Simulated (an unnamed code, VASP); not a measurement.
# WS2 (armchair WS2 ribbon N=7 bare edges) in two plane-wave programs, part 2 of 3

One calculation is typed for both programs; each brings its own data sets. How far apart do they land? Of the first pair: The structure shown is the start of the unnamed-code relaxation below; VASP solves that cell, so the two are compared at the walk's first step.

VASP 6.6.1 and the unnamed code.

So far: Set-up; the unnamed code: relaxation, PBE.

## Step 3: VASP: single point, PBE, start cell, pair 1

Level of this step: PBE, zero-moment start; plane waves and PAW (W, S) (VASP).

The same cell, functional, mesh and smearing now go to VASP, with its own data sets.

Lines of VASP's logs that name or quote its potential files are left out.

File INCAR:

```
SYSTEM = WS2
PREC = Accurate
ENCUT = 520
EDIFF = 1E-06
NELM = 200
ISMEAR = -1
SIGMA = 0.05
LREAL = .FALSE.
ALGO = Normal
GGA = PE
NBANDS = 94
ISPIN = 2
MAGMOM = -0 0 0 -0 0 -0 0 0 0 -0 -0 -0 -0 0 0 -0 -0 0 0 -0 -0
LASPH = .TRUE.
LMAXMIX = 4
LORBIT = 11
LWAVE = .FALSE.
LCHARG = .FALSE.
ISIF = 2
GGA_COMPAT = .FALSE.
KPAR = 4
```

File POSCAR:

```
WS2
1.0
   16.5400000000      0.0000000000      0.0000000000
    0.0000000000     10.1400000000      0.0000000000
    0.0000000000      0.0000000000      5.5079220000
W S
7 14
Direct
    0.2116082225      0.5000000000      0.0000000000
    0.4038694075      0.5000000000      0.0000000000
    0.5961305925      0.5000000000      0.0000000000
    0.7883917775      0.5000000000      0.0000000000
    0.3077388150      0.5000000000      0.5000000000
    0.5000000000      0.5000000000      0.5000000000
    0.6922611850      0.5000000000      0.5000000000
    0.2116082225      0.6548323471      0.3333333333
    0.2116082225      0.3451676529      0.3333333333
    0.4038694075      0.6548323471      0.3333333333
    0.4038694075      0.3451676529      0.3333333333
    0.5961305925      0.6548323471      0.3333333333
    0.5961305925      0.3451676529      0.3333333333
    0.7883917775      0.6548323471      0.3333333333
    0.7883917775      0.3451676529      0.3333333333
    0.3077388150      0.6548323471      0.8333333333
    0.3077388150      0.3451676529      0.8333333333
    0.5000000000      0.6548323471      0.8333333333
    0.5000000000      0.3451676529      0.8333333333
    0.6922611850      0.6548323471      0.8333333333
    0.6922611850      0.3451676529      0.8333333333
```

File KPOINTS:

```
Automatic mesh
0
Gamma
1 1 15
0 0 0
```

Potentials, in the order of the species: W and S (PBE family, release 64).

On the command line:

```console
$ mpirun -np 4 vasp_std
```

Numbers of over 12 decimals in the logs are rounded to 6 here.

The log of the run:

```text
[banner, memory and clock lines left out]
running    4 mpi-ranks, on    1 nodes
 distrk:  each k-point on    1 cores,    4 groups
 distr:  one band on    1 cores,    1 groups

 POSCAR found type information on POSCAR W S
 POSCAR found :  2 types and      21 ions
|                                                                             |
|               ----> ADVICE to this user running VASP <----                  |
|                                                                             |
|     You have a (more or less) 'large supercell' and for larger cells it     |
|     might be more efficient to use real-space projection operators.         |
|     Therefore, try LREAL= Auto in the INCAR file.                           |
|     Mind: For very accurate calculation, you might also keep the            |
|     reciprocal projection scheme (i.e. LREAL=.FALSE.).                      |
|                                                                             |

 LDA part: xc-table for (Slater+PW92), standard interpolation
 POSCAR, INCAR and KPOINTS ok, starting setup
 FFT: planning ... GRIDC
 FFT: planning ... GRID_SOFT
 FFT: planning ... GRID
 WAVECAR not read
 entering main loop
       N       E                     dE             d eps       ncg     rms          rms(c)
DAV:   1     0.829368820223E+03    0.82937E+03   -0.46195E+04  3008   0.106E+03
DAV:   2    -0.482256178738E+02   -0.87759E+03   -0.82347E+03  4328   0.218E+02
DAV:   3    -0.167100942563E+03   -0.11888E+03   -0.11713E+03  3656   0.842E+01
DAV:   4    -0.170955371162E+03   -0.38544E+01   -0.38195E+01  4104   0.168E+01
DAV:   5    -0.171064852467E+03   -0.10948E+00   -0.10917E+00  4096   0.276E+00    0.674E+01
DAV:   6    -0.160057336226E+03    0.11008E+02   -0.41539E+01  4176   0.181E+01    0.317E+01
DAV:   7    -0.165994189878E+03   -0.59369E+01   -0.45039E+01  4482   0.269E+01    0.229E+01
DAV:   8    -0.157017652014E+03    0.89765E+01   -0.85750E+00  4056   0.127E+01    0.103E+01
DAV:   9    -0.156392334095E+03    0.62532E+00   -0.18496E+00  3634   0.524E+00    0.316E+00
DAV:  10    -0.156376443099E+03    0.15891E-01   -0.36121E-01  3592   0.184E+00    0.197E+00
DAV:  11    -0.156367275373E+03    0.91677E-02   -0.31862E-02  3954   0.564E-01    0.142E+00
DAV:  12    -0.156367333774E+03   -0.58401E-04   -0.13034E-02  3606   0.328E-01    0.869E-01
DAV:  13    -0.156365015961E+03    0.23178E-02   -0.10154E-02  4046   0.336E-01    0.322E-01
DAV:  14    -0.156365217134E+03   -0.20117E-03   -0.29595E-03  3898   0.179E-01    0.180E-01
[...]
DAV:  19    -0.156366470385E+03   -0.96169E-04   -0.30138E-05  3580   0.192E-02    0.268E-02
DAV:  20    -0.156366555512E+03   -0.85127E-04   -0.15124E-05  3404   0.116E-02    0.157E-02
DAV:  21    -0.156366579795E+03   -0.24283E-04   -0.43188E-06  3576   0.623E-03    0.114E-02
DAV:  22    -0.156366591387E+03   -0.11592E-04   -0.14507E-06  2856   0.353E-03    0.579E-03
DAV:  23    -0.156366598697E+03   -0.73097E-05   -0.76955E-07  2852   0.206E-03    0.420E-03
DAV:  24    -0.156366602738E+03   -0.40407E-05   -0.29267E-07  2536   0.124E-03    0.297E-03
DAV:  25    -0.156366605331E+03   -0.25935E-05   -0.24899E-07  2540   0.111E-03    0.250E-03
DAV:  26    -0.156366606093E+03   -0.76207E-06   -0.11257E-07  2352   0.636E-04
   1 F= -.15636661E+03 E0= -.15635203E+03  d E =-.291497E-01  mag=    -0.0000
```

OUTCAR, selected parts (step 3):

```text
ion  position               nearest neighbor table
   1  0.212  0.500  0.000-  16 2.42  17 2.42   8 2.42   9 2.42   2 3.18   5 3.18   5 3.18
   2  0.404  0.500  0.000-  16 2.42  17 2.42  18 2.42  19 2.42  10 2.42  11 2.42   1 3.18   3 3.18
                             5 3.18   5 3.18   6 3.18   6 3.18
   3  0.596  0.500  0.000-  20 2.42  21 2.42  18 2.42  19 2.42  12 2.42  13 2.42   4 3.18   2 3.18
                             7 3.18   7 3.18   6 3.18   6 3.18
   4  0.788  0.500  0.000-  20 2.42  21 2.42  14 2.42  15 2.42   3 3.18   7 3.18   7 3.18
   5  0.308  0.500  0.500-  10 2.42  11 2.42   8 2.42   9 2.42  16 2.42  17 2.42   6 3.18   2 3.18
                             2 3.18   1 3.18   1 3.18
   6  0.500  0.500  0.500-  10 2.42  11 2.42  12 2.42  13 2.42  18 2.42  19 2.42   5 3.18   7 3.18
                             2 3.18   3 3.18   2 3.18   3 3.18
   7  0.692  0.500  0.500-  12 2.42  13 2.42  14 2.42  15 2.42  20 2.42  21 2.42   6 3.18   3 3.18
                             3 3.18   4 3.18   4 3.18
   8  0.212  0.655  0.333-   5 2.42   1 2.42
   9  0.212  0.345  0.333-   5 2.42   1 2.42
  10  0.404  0.655  0.333-   5 2.42   6 2.42   2 2.42
  11  0.404  0.345  0.333-   5 2.42   6 2.42   2 2.42
  12  0.596  0.655  0.333-   7 2.42   6 2.42   3 2.42
  13  0.596  0.345  0.333-   7 2.42   6 2.42   3 2.42
  14  0.788  0.655  0.333-   7 2.42   4 2.42
  15  0.788  0.345  0.333-   7 2.42   4 2.42
  16  0.308  0.655  0.833-   2 2.42   1 2.42   5 2.42
  17  0.308  0.345  0.833-   2 2.42   1 2.42   5 2.42
  18  0.500  0.655  0.833-   2 2.42   3 2.42   6 2.42
  19  0.500  0.345  0.833-   2 2.42   3 2.42   6 2.42
  20  0.692  0.655  0.833-   3 2.42   4 2.42   7 2.42
  21  0.692  0.345  0.833-   3 2.42   4 2.42   7 2.42

  LATTYP: Found a simple orthorhombic cell.
 ALAT       =     5.5079220000
 B/A-ratio  =     1.8409846763
 C/A-ratio  =     3.0029473910

 Subroutine GETGRP returns: Found  4 space group operations
 (whereof  4 operations were pure point group operations)

The static configuration has the point symmetry C_2v.

 Found      8 irreducible k-points:

   k-points           NKPTS =      8   k-points in BZ     NKDIM =      8   number of bands    NBANDS=     94

   dimension x,y,z NGX =   126 NGY =   80 NGZ =   42
   dimension x,y,z NGXF=   252 NGYF=  160 NGZF=   84

   ENCUT  =  520.0 eV  38.22 Ry    6.18 a.u.  30.75 18.85 10.24*2*pi/ulx,y,z

   NELECT =     126.0000    total number of electrons

 k-points in reciprocal lattice and weights: Automatic mesh
   0.00000000  0.00000000  0.00000000       0.067
   0.00000000  0.00000000  0.06666667       0.133
   0.00000000  0.00000000  0.13333333       0.133
   0.00000000  0.00000000  0.20000000       0.133
   0.00000000  0.00000000  0.26666667       0.133
   0.00000000  0.00000000  0.33333333       0.133
   0.00000000  0.00000000  0.40000000       0.133
   0.00000000  0.00000000  0.46666667       0.133

 average (electrostatic) potential at core
       1 -47.0120       2 -46.8428       3 -46.8428       4 -47.0120       5 -46.6307
       6 -46.6808       7 -46.6307       8 -91.6539       9 -91.6539      10 -92.3935
      11 -92.3935      12 -92.3935      13 -92.3935      14 -91.6539      15 -91.6539
      16 -92.5472      17 -92.5472      18 -92.5021      19 -92.5021      20 -92.5472
      21 -92.5472

 E-fermi :  -0.4532

 spin component 1
 k-point     1 :       0.0000    0.0000    0.0000
  band No.  band energies     occupation
    ...
     59      -1.2118      1.00000
     60      -1.0922      1.00000
     61      -1.0295      0.99999
     62      -0.6047      0.95388
     63      -0.5702      0.91211
     64      -0.2732      0.02658
     65      -0.2727      0.02632
     66       0.0473      0.00004
     67       0.0562      0.00004
     68       0.3459      0.00000
    ...

 k-point     2 :       0.0000    0.0000    0.0667
  band No.  band energies     occupation
    ...
     59      -1.2193      1.00000
     60      -1.0937      1.00000
     61      -1.0219      0.99999
     62      -0.5939      0.94339
     63      -0.5824      0.92982
     64      -0.3156      0.05990
     65      -0.2674      0.02373
     66       0.0336      0.00006
     67       0.0485      0.00004
     68       0.3968      0.00000
    ...

 k-point     3 :       0.0000    0.0000    0.1333
  band No.  band energies     occupation
    ...
     59      -1.2478      1.00000
     60      -1.0964      1.00000
     61      -1.0027      0.99998
     62      -0.6346      0.97412
     63      -0.6130      0.96063
     64      -0.3486      0.10982
     65      -0.2287      0.01110
     66       0.0009      0.00011
     67       0.0290      0.00006
     68       0.4932      0.00000
    ...

 k-point     4 :       0.0000    0.0000    0.2000
  band No.  band energies     occupation
    ...
     59      -1.3071      1.00000
     60      -1.0997      1.00000
     61      -0.9820      0.99997
     62      -0.7183      0.99504
     63      -0.7060      0.99366
     64      -0.2830      0.03217
     65      -0.1541      0.00251
     66      -0.0313      0.00022
     67       0.0067      0.00010
     68       0.5675      0.00000
    ...

 k-point     5 :       0.0000    0.0000    0.2667
  band No.  band energies     occupation
    ...
     59      -1.3990      1.00000
     60      -1.1047      1.00000
     61      -0.9718      0.99997
     62      -0.8023      0.99907
     63      -0.7994      0.99902
     64      -0.1810      0.00430
     65      -0.0687      0.00046
     66      -0.0449      0.00028
     67      -0.0098      0.00014
     68       0.5983      0.00000
    ...

 k-point     6 :       0.0000    0.0000    0.3333
  band No.  band energies     occupation
    ...
     59      -1.5133      1.00000
     60      -1.1100      1.00000
     61      -0.9771      0.99997
     62      -0.8690      0.99976
     63      -0.8567      0.99969
     64      -0.0843      0.00062
     65      -0.0353      0.00023
     66      -0.0185      0.00017
     67       0.0074      0.00010
     68       0.5907      0.00000
    ...

  Total       -4.0168764     -5.3789254    -15.0260385      0.0000000      0.0000000      0.0000000
  in kB       -6.9668717     -9.3292099    -26.0611657      0.0000000      0.0000000      0.0000000
  external PRESSURE =     -14.1190824 kB  Pullay stress =       0.0000000 kB

  energy-cutoff  :      520.00
  volume of cell :      923.76
      direct lattice vectors                 reciprocal lattice vectors
    16.540000000  0.000000000  0.000000000     0.060459492  0.000000000  0.000000000
     0.000000000 10.140000000  0.000000000     0.000000000  0.098619329  0.000000000
     0.000000000  0.000000000  5.507922000     0.000000000  0.000000000  0.181556674

 POSITION                                       TOTAL-FORCE (eV/Angst)
 -----------------------------------------------------------------------------------
      3.50000      5.07000      0.00000         2.442700     -0.000000      2.022791
      6.68000      5.07000      0.00000         0.198342     -0.000000     -0.120410
      9.86000      5.07000      0.00000        -0.198342     -0.000000     -0.120410
     13.04000      5.07000      0.00000        -2.442700     -0.000000      2.022791
      5.09000      5.07000      2.75396        -0.410796     -0.000000      0.598130
      8.27000      5.07000      2.75396         0.000000     -0.000000     -0.196813
     11.45000      5.07000      2.75396         0.410796     -0.000000      0.598130
      3.50000      6.64000      1.83597        -0.554743     -0.698994     -1.077455
      3.50000      3.50000      1.83597        -0.554743      0.698994     -1.077455
      6.68000      6.64000      1.83597         0.040750      0.016823     -0.004732
      6.68000      3.50000      1.83597         0.040750     -0.016823     -0.004732
      9.86000      6.64000      1.83597        -0.040750      0.016823     -0.004732
      9.86000      3.50000      1.83597        -0.040750     -0.016823     -0.004732
     13.04000      6.64000      1.83597         0.554743     -0.698994     -1.077455
     13.04000      3.50000      1.83597         0.554743      0.698994     -1.077455
      5.09000      6.64000      4.58993        -0.567267     -0.194392     -0.158680
      5.09000      3.50000      4.58993        -0.567267      0.194392     -0.158680
      8.27000      6.64000      4.58993         0.000000      0.018050      0.079629
      8.27000      3.50000      4.58993         0.000000     -0.018050      0.079629
     11.45000      6.64000      4.58993         0.567267     -0.194392     -0.158680
     11.45000      3.50000      4.58993         0.567267      0.194392     -0.158680
 -----------------------------------------------------------------------------------
    total drift:                               -0.000000      0.000000     -0.000672

  FREE ENERGIE OF THE ION-ELECTRON SYSTEM (eV)
  ---------------------------------------------------
  free  energy   TOTEN  =      -156.3666060932 eV

  energy  without entropy=     -156.3374563862  energy(sigma->0) =     -156.35203124

 total charge
# of ion       s       p       d       tot
------------------------------------------
    1        0.525   0.438   4.036   4.999
    2        0.559   0.698   4.213   5.471
    3        0.559   0.698   4.213   5.471
    4        0.525   0.438   4.036   4.999
    5        0.566   0.691   4.182   5.439
    6        0.561   0.703   4.229   5.493
    7        0.566   0.691   4.182   5.439
    8        1.356   2.321   0.000   3.677
    9        1.356   2.321   0.000   3.677
   10        1.361   2.354   0.000   3.715
   11        1.361   2.354   0.000   3.715
   12        1.361   2.354   0.000   3.715
   13        1.361   2.354   0.000   3.715
   14        1.356   2.321   0.000   3.677
   15        1.356   2.321   0.000   3.677
   16        1.360   2.340   0.000   3.700
   17        1.360   2.340   0.000   3.700
   18        1.359   2.356   0.000   3.715
   19        1.359   2.356   0.000   3.715
   20        1.360   2.340   0.000   3.700
   21        1.360   2.340   0.000   3.700
--------------------------------------------------
tot         22.888  37.132  29.089  89.110

 magnetization (x)
# of ion       s       p       d       tot
------------------------------------------
    1       -0.000  -0.000  -0.000  -0.000
    2        0.000   0.000   0.000   0.000
    3        0.000   0.000   0.000   0.000
    4       -0.000  -0.000  -0.000  -0.000
    5        0.000   0.000   0.000   0.000
    6        0.000   0.000   0.000   0.000
    7        0.000   0.000   0.000   0.000
    8       -0.000   0.000   0.000   0.000
    9       -0.000   0.000   0.000   0.000
   10       -0.000  -0.000   0.000  -0.000
   11       -0.000  -0.000   0.000  -0.000
   12       -0.000  -0.000   0.000  -0.000
   13       -0.000  -0.000   0.000  -0.000
   14       -0.000   0.000   0.000   0.000
   15       -0.000   0.000   0.000   0.000
   16       -0.000   0.000   0.000  -0.000
   17       -0.000   0.000   0.000  -0.000
   18        0.000  -0.000   0.000  -0.000
   19        0.000  -0.000   0.000  -0.000
   20       -0.000   0.000   0.000  -0.000
   21       -0.000   0.000   0.000  -0.000
--------------------------------------------------
tot         -0.000   0.000  -0.000  -0.000

[... 1 further part left out ...]
```

This run allows spin, but its moments start at zero, where symmetry between the spins tends to hold them, although W can carry a moment.

## Step 4: Comparison

Known differences besides the potentials themselves: the data sets hold 182 valence electrons in the unnamed code (on its default PAW (the set named soft_2) files) and 126 in VASP; the cutoff is 420 eV in the unnamed code and 520 eV in VASP. Total energies have different zeros and are not compared.

Forces on 8 of the 21 atoms, those with the largest forces and the largest differences (eV/Å; atoms numbered as in POSCAR):

```tsv
atom	unnamed code x, y, z	VASP x, y, z
W1	2.378, 0.000, 2.009	2.443, 0.000, 2.023
W4	-2.378, 0.000, 2.009	-2.443, 0.000, 2.023
W7	0.445, 0.000, 0.591	0.411, 0.000, 0.598
S8	-0.581, -0.648, -1.061	-0.555, -0.699, -1.077
S9	-0.581, 0.648, -1.061	-0.555, 0.699, -1.077
S14	0.581, -0.648, -1.061	0.555, -0.699, -1.077
S15	0.581, 0.648, -1.061	0.555, 0.699, -1.077
S16	-0.564, -0.129, -0.166	-0.567, -0.194, -0.159
```

The forces differ by 32 meV/Å r.m.s., which is 4.6 % of the r.m.s. force of 0.698 eV/Å (both taken over all components). Moments aren't recorded for both runs of this pair, so they may hold unlike magnetic states.

## Step 5: Other set-ups

Further runs change the set-up of one program: the unnamed code's method, potentials or start, or VASP's data sets, cutoff or form of LDA. The table gives that difference for each run.

```tsv
run	r.m.s. force difference (meV/Å)
as above	32
VASP with the data sets W_sv and S and a cutoff of 400 eV	2.8
```

## Step 6: unnamed code: relaxation, PBE

This run makes the geometry at which the two programs are then compared. The cell compared in this pair holds 916.81 Å³, against 923.76 Å³ for the pair before.

The structure compared here is the end of the unnamed-code relaxation.

This is the run of step 2 again, met here at its other cell.

[end of part 2 of 3]

[Lines on the potential files, build, host, timing and source positions are cut from VASP's logs without a mark.]

[Logs are printed without paths, hosts, clocks, repeated set-up lines and the standing remarks that a program may print on its own settings, such as how far it seeks lower states.]

[Hosts, paths, dates, database ids (printed as entryN), source tags and the programs' standing remarks are cut or masked in the printed files.]

[VASP runs that did not converge can be left out without a line of their own.]
